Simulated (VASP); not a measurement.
All values below come from optB88-vdW, VASP's PBE PAW potentials (set 64) (plane waves; VASP).

Input for VASP

File KPOINTS:
```
Automatic mesh
0
Gamma
10 10 6
0 0 0
```

File POSCAR:
```
MnAs
1
    1.8106564326    -3.1361484669     0.0000000000
    1.8106564326     3.1361484669     0.0000000000
    0.0000000000     0.0000000000     5.4389398818
Mn As
2 2
Direct
  0.0000000000   0.0000000000   0.5000000000
  0.0000000000   0.0000000000   0.0000000000
  0.3333330000   0.6666670000   0.2500000000
  0.6666670000   0.3333330000   0.7500000000
```

**INCAR**
```
# general
SYSTEM    =  MnAs
PREC      =  Accurate
ENCUT     =  520
LREAL     =  F
LASPH     =  T

# electronic loop
EDIFF     =  1E-7
NELM      =  100
ALGO      =  Normal
LMAXMIX   =  4

# smearing
ISMEAR    =  1
SIGMA     =  0.1

# functional
GGA       =  BO
LUSE_VDW  =  T
AGGAC     =  0.0
PARAM1    =  0.1833333333
PARAM2    =  0.22

# spin
ISPIN     =  2
MAGMOM    =  2.8 2.8 -0.1 -0.1

# ions
IBRION    =  2
NSW       =  30
ISIF      =  4
EDIFFG    =  -0.01

# output
LWAVE     =  F
LCHARG    =  F
LORBIT    =  10
```

POTCAR, in this order: Mn_pv As (PBE.64 set). Program: vasp_std.

**Question.** What will the output report for the number of irreducible k-points (NKPTS), largest plane-wave count, number of space-group operations, FFT grid (NGX, NGY, NGZ)?

**Answer.** 
```
Quantity                                      Result
--------------------------------------  ------------
number of irreducible k-points (NKPTS)            56
largest plane-wave count                        1689
number of space-group operations                  24
FFT grid (NGX, NGY, NGZ)                28 × 28 × 40
```

The compound is MnAs in the NiAs type structure. This cell is one point of a volume scan, at 0.97 of the reference volume. Symmetry was kept, so distortions that lower it aren't found.
